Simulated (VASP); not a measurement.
# WS2 (Tungstenite) with PBEsol: from relaxation to properties, part 6 of 8

How well does PBEsol reproduce what experiment finds for WS2 (Tungstenite)? The cell is relaxed first, and properties follow on it. The start is a cell from a database of measured crystal structures.

VASP 6.6.1, plane waves and PAW; the level of theory is named at each step.

So far, gap on the k-mesh (eV): step 2 (relaxing cell and atoms (PBEsol)) 1.21; step 5 (density of states (PBEsol)) 1.19; step 6 (vibrations at Γ (PBEsol)) 1.13.

The database entry behind the starting cell differs from later determinations by our own check (an axis about 1.4 % long against later determinations), so it need not match the best structure at ambient conditions.

### 7. Dielectric tensor and Born charges (PBEsol)

Level of this step: PBEsol; plane waves and PAW (W, S) (VASP).

The response to a static field gives the electronic dielectric tensor and the Born charges. It needs tightly converged orbitals, hence the small EDIFF.

The input, INCAR:

```
SYSTEM = WS2
PREC = Accurate
ENCUT = 400
EDIFF = 1E-08
NELM = 100
ISMEAR = 0
SIGMA = 0.01
LREAL = .FALSE.
ALGO = Normal
GGA = PS
NBANDS = 24
LASPH = .TRUE.
LORBIT = 11
LWAVE = .FALSE.
LCHARG = .FALSE.
KPAR = 4
LEPSILON = .TRUE.
```

The input, POSCAR:

```
WS2
1.0
    3.1432285506      0.0000000000      0.0000000000
   -1.5716142753      2.7221157747      0.0000000000
    0.0000000000      0.0000000000     12.6686441095
W S
2 4
Direct
    0.3333333333      0.6666666667      0.2500000000
    0.6666666667      0.3333333333      0.7500000000
    0.3333333333      0.6666666667      0.6262648156
    0.6666666667      0.3333333333      0.1262648156
    0.3333333333      0.6666666667      0.8737351844
    0.6666666667      0.3333333333      0.3737351844
```

The input, KPOINTS:

```
Automatic mesh
0
Gamma
18 18 4
0 0 0
```

The projector-augmented-wave data sets are W and S (PBE family, release 64).

Command:

```
$ mpirun -np 4 vasp_std
```

The log of the run:

```text
[... set-up lines as in an earlier step ...]
 entering main loop
       N       E                     dE             d eps       ncg     rms          rms(c)
DAV:   1     0.157614535767E+03    0.15761E+03   -0.14080E+04  5328   0.108E+03
DAV:   2    -0.409150662062E+02   -0.19853E+03   -0.19095E+03  7336   0.253E+02
DAV:   3    -0.530712284423E+02   -0.12156E+02   -0.12071E+02  7216   0.633E+01
DAV:   4    -0.533145628313E+02   -0.24333E+00   -0.24282E+00  7200   0.100E+01
DAV:   5    -0.533213504030E+02   -0.67876E-02   -0.67815E-02  7232   0.144E+00    0.416E+01
DAV:   6    -0.510945691645E+02    0.22268E+01   -0.94261E+00  7936   0.152E+01    0.187E+01
DAV:   7    -0.507982843486E+02    0.29628E+00   -0.32128E+00  7072   0.101E+01    0.886E+00
DAV:   8    -0.506742734980E+02    0.12401E+00   -0.44646E-01  7336   0.427E+00    0.136E+00
DAV:   9    -0.506691443956E+02    0.51291E-02   -0.64444E-02  7552   0.139E+00    0.572E-01
DAV:  10    -0.506675249348E+02    0.16195E-02   -0.14719E-02  7520   0.692E-01    0.350E-01
DAV:  11    -0.506674751015E+02    0.49833E-04   -0.18575E-03  7512   0.255E-01    0.120E-01
DAV:  12    -0.506674557196E+02    0.19382E-04   -0.38023E-04  7376   0.125E-01    0.615E-02
DAV:  13    -0.506674590688E+02   -0.33492E-05   -0.36330E-05  7696   0.319E-02    0.161E-02
DAV:  14    -0.506674586724E+02    0.39633E-06   -0.20071E-06  7776   0.769E-03    0.518E-03
DAV:  15    -0.506674588226E+02   -0.15015E-06   -0.31851E-07  7520   0.350E-03    0.486E-03
DAV:  16    -0.506674588961E+02   -0.73553E-07   -0.73403E-08  6728   0.140E-03    0.845E-04
DAV:  17    -0.506674588837E+02    0.12418E-07   -0.18341E-08  5520   0.742E-04    0.637E-04
DAV:  18    -0.506674588804E+02    0.33424E-08   -0.27623E-09  4208   0.419E-04
   1 F= -.50667459E+02 E0= -.50667459E+02  d E =-.136954E-36
 Linear response reoptimize wavefunctions to high precision
DAV:   1    -0.506674588783E+02    0.20800E-08   -0.15702E-09  4688   0.204E-04
DAV:   2    -0.506674588783E+02   -0.39563E-10   -0.27708E-10  3976   0.104E-04
 Linear response G [H, r] |phi>, progress :
  Direction:   1
       N       E                     dE             d eps       ncg     rms
RMM:   1    -0.196134867239E+03   -0.19613E+03   -0.21780E+02 14023   0.963E+01
RMM:   2    -0.151621787996E+03    0.44513E+02   -0.22587E+01  8659   0.280E+01
RMM:   3    -0.152131230153E+03   -0.50944E+00   -0.14636E+00  9343   0.449E+00
RMM:   4    -0.152170910631E+03   -0.39680E-01   -0.62641E-02  9598   0.936E-01
RMM:   5    -0.152173121893E+03   -0.22113E-02   -0.48140E-03  9835   0.218E-01
RMM:   6    -0.152173286044E+03   -0.16415E-03   -0.35507E-04  9882   0.564E-02
RMM:   7    -0.152173295979E+03   -0.99344E-05    0.63564E-05 10137   0.184E-02
RMM:   8    -0.152173286429E+03    0.95492E-05   -0.33360E-04 10359   0.893E-03
RMM:   9    -0.152173296657E+03   -0.10228E-04    0.14850E-03 10644   0.657E-03
RMM:  10    -0.152173298167E+03   -0.15098E-05   -0.46096E-04 10127   0.590E-03
RMM:  11    -0.152173301767E+03   -0.36001E-05   -0.54452E-04  8704   0.572E-03
RMM:  12    -0.152173301019E+03    0.74811E-06   -0.46056E-04  7764   0.566E-03
RMM:  13    -0.152173301615E+03   -0.59549E-06   -0.63413E-04  7514   0.565E-03
 Linear response G [H, r] |phi>, progress :
  Direction:   2
       N       E                     dE             d eps       ncg     rms
RMM:   1    -0.200106640265E+03   -0.20011E+03   -0.35683E+02 13842   0.940E+01
RMM:   2    -0.161722437975E+03    0.38384E+02   -0.18301E+01  8883   0.260E+01
RMM:   3    -0.162204183039E+03   -0.48175E+00   -0.13634E+00  9351   0.411E+00
RMM:   4    -0.162241068785E+03   -0.36886E-01   -0.52869E-02  9558   0.893E-01
RMM:   5    -0.162242908383E+03   -0.18396E-02   -0.43373E-03  9781   0.209E-01
RMM:   6    -0.162243067787E+03   -0.15940E-03   -0.71646E-04  9865   0.549E-02
RMM:   7    -0.162243085107E+03   -0.17319E-04   -0.53512E-04 10114   0.179E-02
RMM:   8    -0.162243087833E+03   -0.27258E-05    0.32073E-04 10331   0.858E-03
RMM:   9    -0.162243091209E+03   -0.33764E-05    0.16719E-04 10481   0.620E-03
RMM:  10    -0.162243086382E+03    0.48269E-05   -0.48052E-04 10021   0.565E-03
RMM:  11    -0.162243088409E+03   -0.20267E-05   -0.52658E-04  8501   0.543E-03
RMM:  12    -0.162243088183E+03    0.22544E-06   -0.56622E-04  7688   0.537E-03
RMM:  13    -0.162243090338E+03   -0.21550E-05   -0.40651E-04  7456   0.536E-03
 Linear response G [H, r] |phi>, progress :
  Direction:   3
       N       E                     dE             d eps       ncg     rms
RMM:   1    -0.194078464460E+03   -0.19408E+03   -0.15699E+02 13496   0.966E+01
RMM:   2    -0.158000958122E+03    0.36078E+02   -0.24501E+01  8424   0.265E+01
RMM:   3    -0.158793399771E+03   -0.79244E+00   -0.20232E+00  9196   0.461E+00
RMM:   4    -0.158849005389E+03   -0.55606E-01   -0.98891E-02  9544   0.957E-01
RMM:   5    -0.158851827361E+03   -0.28220E-02   -0.72557E-03  9759   0.231E-01
RMM:   6    -0.158852062989E+03   -0.23563E-03   -0.80471E-04  9916   0.586E-02
RMM:   7    -0.158852088685E+03   -0.25696E-04   -0.31279E-04 10094   0.194E-02
RMM:   8    -0.158852090303E+03   -0.16172E-05   -0.13053E-04 10320   0.972E-03
RMM:   9    -0.158852084855E+03    0.54480E-05    0.11395E-04 10443   0.747E-03
RMM:  10    -0.158852088423E+03   -0.35688E-05   -0.23888E-04  9891   0.686E-03
RMM:  11    -0.158852093124E+03   -0.47002E-05   -0.25280E-04  8608   0.664E-03
RMM:  12    -0.158852088286E+03    0.48381E-05   -0.14901E-04  8055   0.659E-03
RMM:  13    -0.158852085932E+03    0.23541E-05   -0.14896E-04  7870   0.658E-03
 Linear response to external field (no local field effect), progress :
  Direction:   1
       N       E                     dE             d eps       ncg     rms          rms(c)
RMM:   1    -0.388289361963E+01   -0.38829E+01   -0.23933E+01 10389   0.835E+00
RMM:   2    -0.401239198560E+01   -0.12950E+00   -0.16047E-01  8664   0.159E+00
RMM:   3    -0.401809388078E+01   -0.57019E-02   -0.63397E-03  9373   0.280E-01
RMM:   4    -0.401845077593E+01   -0.35690E-03   -0.80631E-04  9619   0.640E-02
RMM:   5    -0.401848221695E+01   -0.31441E-04   -0.67032E-05  9726   0.174E-02
RMM:   6    -0.401848486421E+01   -0.26473E-05   -0.98003E-06  9563   0.500E-03
RMM:   7    -0.401848506174E+01   -0.19753E-06   -0.40108E-06  8913   0.194E-03
RMM:   8    -0.401848508485E+01   -0.23113E-07   -0.24322E-06  7992   0.107E-03
RMM:   9    -0.401848509185E+01   -0.69949E-08   -0.45389E-06  7057   0.857E-04
RMM:  10    -0.401848508874E+01    0.31034E-08   -0.67986E-07  6439   0.804E-04
RMM:  11    -0.401848510082E+01   -0.12078E-07   -0.46004E-06  5731   0.798E-04
RMM:  12    -0.401848510818E+01   -0.73553E-08   -0.31471E-06  5513   0.793E-04
 change of polarisation eV/A/(eV/A) component  1 :     8.037    -1.009    -0.005
 dielectric tensor                  component  1 :    14.417    -1.684    -0.009
 Linear response to external field (no local field effect), progress :
  Direction:   2
       N       E                     dE             d eps       ncg     rms          rms(c)
RMM:   1    -0.368128296569E+01   -0.36813E+01   -0.21528E+01 10405   0.849E+00
RMM:   2    -0.379640955753E+01   -0.11513E+00   -0.14720E-01  8693   0.159E+00
RMM:   3    -0.380172023737E+01   -0.53107E-02   -0.64303E-03  9374   0.289E-01
RMM:   4    -0.380205023654E+01   -0.33000E-03   -0.73996E-04  9516   0.671E-02
RMM:   5    -0.380208081439E+01   -0.30578E-04   -0.57573E-05  9708   0.179E-02
RMM:   6    -0.380208347510E+01   -0.26607E-05   -0.10118E-05  9472   0.519E-03
RMM:   7    -0.380208367004E+01   -0.19494E-06   -0.39751E-06  8887   0.196E-03
RMM:   8    -0.380208367693E+01   -0.68905E-08   -0.40979E-06  7874   0.109E-03
RMM:   9    -0.380208368872E+01   -0.11790E-07   -0.53707E-06  6969   0.847E-04
RMM:  10    -0.380208369319E+01   -0.44722E-08   -0.30398E-06  6537   0.791E-04
RMM:  11    -0.380208370800E+01   -0.14807E-07   -0.75344E-06  5794   0.780E-04
RMM:  12    -0.380208370955E+01   -0.15479E-08   -0.36386E-06  5559   0.775E-04
 change of polarisation eV/A/(eV/A) component  2 :    -1.009     7.604     0.030
 dielectric tensor                  component  2 :    -1.684    13.694     0.050
 Linear response to external field (no local field effect), progress :
  Direction:   3
       N       E                     dE             d eps       ncg     rms          rms(c)
RMM:   1    -0.222776109655E+01   -0.22278E+01   -0.10016E+01 10397   0.771E+00
RMM:   2    -0.235061911773E+01   -0.12286E+00   -0.79388E-02  8382   0.140E+00
RMM:   3    -0.235335309028E+01   -0.27340E-02   -0.50359E-03  9384   0.232E-01
RMM:   4    -0.235351998184E+01   -0.16689E-03   -0.29393E-04  9631   0.473E-02
RMM:   5    -0.235353068931E+01   -0.10707E-04   -0.28082E-05  9752   0.120E-02
RMM:   6    -0.235353152745E+01   -0.83814E-06   -0.55458E-06  9420   0.338E-03
RMM:   7    -0.235353159014E+01   -0.62694E-07   -0.38727E-06  8747   0.151E-03
RMM:   8    -0.235353159421E+01   -0.40691E-08   -0.44123E-06  7428   0.104E-03
RMM:   9    -0.235353160047E+01   -0.62576E-08   -0.38881E-06  6494   0.935E-04
RMM:  10    -0.235353161784E+01   -0.17369E-07   -0.28012E-06  5995   0.922E-04
RMM:  11    -0.235353162460E+01   -0.67618E-08   -0.38028E-06  5641   0.909E-04
RMM:  12    -0.235353162594E+01   -0.13357E-08   -0.48055E-06  5624   0.908E-04
 change of polarisation eV/A/(eV/A) component  3 :    -0.005     0.030     4.707
 dielectric tensor                  component  3 :    -0.009     0.050     8.858
 Linear response to external field, progress :
  Direction:   1
       N       E                     dE             d eps       ncg     rms          rms(c)
RMM:   1    -0.378118675856E+01   -0.37812E+01   -0.22721E+01 25469   0.836E+00
RMM:   2    -0.390448300443E+01   -0.12330E+00   -0.15123E-01 21288   0.157E+00    0.368E+00
RMM:   3    -0.377402087632E+01    0.13046E+00   -0.14971E-01 23021   0.173E+00    0.203E+00
RMM:   4    -0.388153297099E+01   -0.10751E+00   -0.12344E-01 23122   0.160E+00    0.415E-01
RMM:   5    -0.391288273205E+01   -0.31350E-01   -0.67210E-03 23478   0.436E-01    0.448E-02
RMM:   6    -0.391024344230E+01    0.26393E-02   -0.26927E-04 23964   0.834E-02    0.257E-02
RMM:   7    -0.391127666297E+01   -0.10332E-02   -0.65121E-05 24125   0.247E-02    0.462E-03
RMM:   8    -0.391159507394E+01   -0.31841E-03    0.12555E-05 23906   0.689E-03    0.218E-03
RMM:   9    -0.391166304322E+01   -0.67969E-04    0.63350E-08 24382   0.319E-03    0.626E-04
RMM:  10    -0.391167509951E+01   -0.12056E-04    0.29128E-06 24667   0.161E-03    0.187E-04
RMM:  11    -0.391168157935E+01   -0.64798E-05    0.32520E-07 24207   0.102E-03    0.601E-05
RMM:  12    -0.391168120946E+01    0.36989E-06    0.16569E-06 22482   0.788E-04    0.168E-05
RMM:  13    -0.391168099953E+01    0.20993E-06   -0.27361E-06 14927   0.725E-04    0.816E-06
 change of polarisation eV/A/(eV/A) component  1 :     7.393    -0.130    -0.014
 dielectric tensor                  component  1 :    13.342    -0.217    -0.023
 Linear response to external field, progress :
  Direction:   2
       N       E                     dE             d eps       ncg     rms          rms(c)
RMM:   1    -0.378039552813E+01   -0.37804E+01   -0.22713E+01 25465   0.836E+00
RMM:   2    -0.390457592164E+01   -0.12418E+00   -0.15012E-01 21191   0.157E+00    0.368E+00
RMM:   3    -0.377403935812E+01    0.13054E+00   -0.14940E-01 22913   0.173E+00    0.203E+00
RMM:   4    -0.388151995596E+01   -0.10748E+00   -0.12367E-01 22988   0.160E+00    0.416E-01
RMM:   5    -0.391280920791E+01   -0.31289E-01   -0.66258E-03 23474   0.434E-01    0.470E-02
RMM:   6    -0.391062232954E+01    0.21869E-02   -0.29571E-04 23988   0.843E-02    0.275E-02
RMM:   7    -0.391082953845E+01   -0.20721E-03   -0.64777E-05 24121   0.250E-02    0.970E-03
RMM:   8    -0.391157315411E+01   -0.74362E-03   -0.36151E-05 24092   0.820E-03    0.250E-03
RMM:   9    -0.391165122408E+01   -0.78070E-04   -0.21452E-06 24096   0.354E-03    0.729E-04
RMM:  10    -0.391167480750E+01   -0.23583E-04   -0.64028E-06 24113   0.180E-03    0.204E-04
RMM:  11    -0.391168153570E+01   -0.67282E-05   -0.47013E-06 25052   0.104E-03    0.722E-05
RMM:  12    -0.391168129667E+01    0.23903E-06   -0.53720E-06 22592   0.784E-04    0.204E-05
RMM:  13    -0.391168140522E+01   -0.10855E-06   -0.50899E-06 15961   0.709E-04    0.924E-06
 change of polarisation eV/A/(eV/A) component  2 :    -0.121     7.393     0.006
 dielectric tensor                  component  2 :    -0.202    13.342     0.010
 Linear response to external field, progress :
  Direction:   3
       N       E                     dE             d eps       ncg     rms          rms(c)
RMM:   1    -0.222776109655E+01   -0.22278E+01   -0.10016E+01 10397   0.771E+00
RMM:   2    -0.235061963541E+01   -0.12286E+00   -0.79394E-02  8383   0.140E+00    0.462E+00
RMM:   3    -0.147422095429E+01    0.87640E+00   -0.38351E+00  8631   0.539E+00    0.184E+00
RMM:   4    -0.143129907067E+01    0.42922E-01   -0.42602E-01  9513   0.182E+00    0.954E-01
RMM:   5    -0.145165911536E+01   -0.20360E-01   -0.64469E-02  8978   0.104E+00    0.423E-01
RMM:   6    -0.145678035734E+01   -0.51212E-02   -0.59090E-03  9282   0.290E-01    0.318E-01
RMM:   7    -0.146348359924E+01   -0.67032E-02   -0.10995E-03  9802   0.110E-01    0.167E-01
RMM:   8    -0.146558596037E+01   -0.21024E-02   -0.15964E-03  9609   0.137E-01    0.398E-02
RMM:   9    -0.146625883561E+01   -0.67288E-03   -0.83087E-05  9745   0.360E-02    0.324E-02
RMM:  10    -0.146634134786E+01   -0.82512E-04   -0.35920E-05  9993   0.122E-02    0.147E-02
RMM:  11    -0.146628295113E+01    0.58397E-04   -0.20190E-06  9531   0.109E-02    0.301E-03
RMM:  12    -0.146625618776E+01    0.26763E-04   -0.46749E-06 10228   0.372E-03    0.186E-03
RMM:  13    -0.146625700214E+01   -0.81438E-06    0.31020E-06 10010   0.122E-03    0.111E-03
RMM:  14    -0.146626373080E+01   -0.67287E-05   -0.43345E-06 10554   0.769E-04    0.311E-04
RMM:  15    -0.146626553143E+01   -0.18006E-05    0.80274E-06 10608   0.621E-04    0.189E-05
RMM:  16    -0.146626636164E+01   -0.83022E-06    0.20483E-06  8136   0.460E-04    0.279E-05
RMM:  17    -0.146626605798E+01    0.30366E-06    0.50358E-06  5495   0.432E-04    0.110E-05
RMM:  18    -0.146626596689E+01    0.91094E-07    0.55175E-06  5171   0.429E-04    0.111E-05
RMM:  19    -0.146626588056E+01    0.86324E-07    0.53515E-06  4976   0.429E-04    0.997E-06
 change of polarisation eV/A/(eV/A) component  3 :    -0.003     0.033     2.756
 dielectric tensor                  component  3 :    -0.006     0.054     5.601
 Born effective charges drift removed
```

It took 5.2 min on 4 MPI ranks of Intel Xeon 6975P-C (Granite Rapids), shared host; peak memory 4.4 GiB.

Parts of OUTCAR (step 7):

```text
   k-points           NKPTS =    111   k-points in BZ     NKDIM =    111   number of bands    NBANDS=     24

   NELECT =      36.0000    total number of electrons

  Total       -0.0561698     -0.0561698      0.0074555      0.0000000      0.0000000      0.0000000
  in kB       -0.8302344     -0.8302344      0.1101984      0.0000000      0.0000000      0.0000000
  external PRESSURE =      -0.5167568 kB  Pullay stress =       0.0000000 kB

 POSITION                                       TOTAL-FORCE (eV/Angst)
 -----------------------------------------------------------------------------------
     -0.00000      1.81474      3.16716         0.000000     -0.000000     -0.000000
      1.57161      0.90737      9.50148         0.000000      0.000000     -0.000000
     -0.00000      1.81474      7.93393        -0.000000      0.000000     -0.001881
      1.57161      0.90737      1.59960         0.000000     -0.000000     -0.001881
     -0.00000      1.81474     11.06904        -0.000000      0.000000      0.001881
      1.57161      0.90737      4.73472         0.000000     -0.000000      0.001881
 -----------------------------------------------------------------------------------
    total drift:                               -0.000000      0.000000     -0.000000

 MACROSCOPIC STATIC DIELECTRIC TENSOR (including local field effects in DFT)
 ------------------------------------------------------
          13.342372     0.000000     0.000000
          -0.000000    13.342372     0.000000
           0.000000     0.000000     5.601049
 ------------------------------------------------------

 BORN EFFECTIVE CHARGES (including local field effects) (in |e|, cummulative output)
 ---------------------------------------------------------------------------------
 ion    1
    1    -0.67349     0.00000     0.00000
    2    -0.00000    -0.67349     0.00000
    3     0.00000    -0.00000    -0.42037
 ion    2
    1    -0.67349     0.00000     0.00000
    2    -0.00000    -0.67349     0.00000
    3     0.00000     0.00000    -0.42037
 ion    3
    1     0.33675     0.00000     0.00000
    2     0.00000     0.33675     0.00000
    3    -0.00000     0.00000     0.21018
 ion    4
    1     0.33675     0.00000     0.00000
    2     0.00000     0.33675    -0.00000
    3     0.00000    -0.00000     0.21018
 ion    5
    1     0.33675     0.00000     0.00000
    2     0.00000     0.33675    -0.00000
    3     0.00000     0.00000     0.21018
 ion    6
    1     0.33675     0.00000     0.00000
    2     0.00000     0.33675    -0.00000
    3    -0.00000     0.00000     0.21018

[... 9 parts as in an earlier step ...]

[... 2 further parts left out ...]
```

This step gave:

| Property | Result |
| --- | --- |
| irreducible k points | 111 |
| Fermi energy | 6.023 eV |
| pressure | -0.05168 GPa |
| conduction bottom at k | 0.1667, 0.1667, 0 |
| least direct gap at k | 0.3333, 0.3333, 0 |
| gap on the k-mesh | 1.116 eV |
| least direct gap on the k-mesh | 1.871 eV |

Electronic dielectric tensor with local fields:

```
13.34  0.00  0.00
 0.00 13.34  0.00
 0.00  0.00  5.60
```

Born effective charge (e), principal values of the symmetric part by kind of site:

| atom | atoms with these values | low | middle | high | mean |
| --- | --- | --- | --- | --- | --- |
| W1 | 2 | -0.6735 | -0.6735 | -0.4204 | -0.5891 |
| S3 | 4 | 0.2102 | 0.3367 | 0.3367 | 0.2946 |

In full for W1:

```
-0.6735  0.0000  0.0000
 0.0000 -0.6735  0.0000
 0.0000  0.0000 -0.4204
```

The Born charges sum to zero; the printed set may have that rule imposed, so this is no test. The mean dielectric constant is 10.76 here and 10.76 on the 16×16×4 mesh of an earlier step, a measure of its convergence. Born charges and mode vectors give each infrared mode its dipole; summed over the modes, dipole squared over frequency squared adds 0.0512 to the electronic 10.8, for a mean static constant of 10.8. No Born charge exceeds 0.67 e in any direction, so infrared lines are weak.

[end of part 6 of 8]

[Lines on the potential files, build, host, timing and source positions are cut from VASP's logs without a mark.]

[Logs are printed without paths, hosts, clocks, repeated set-up lines and the standing remarks that a program may print on its own settings, such as how far it seeks lower states.]

[Hosts, paths, dates, database ids (printed as entryN), source tags and the programs' standing remarks are cut or masked in the printed files.]

[A measured line is paired with the nearest computed mode of its activity, which favours agreement.]

[In band tables of VASP the shares of atoms and orbitals are scaled to a sum of 1 inside the atoms' spheres.]
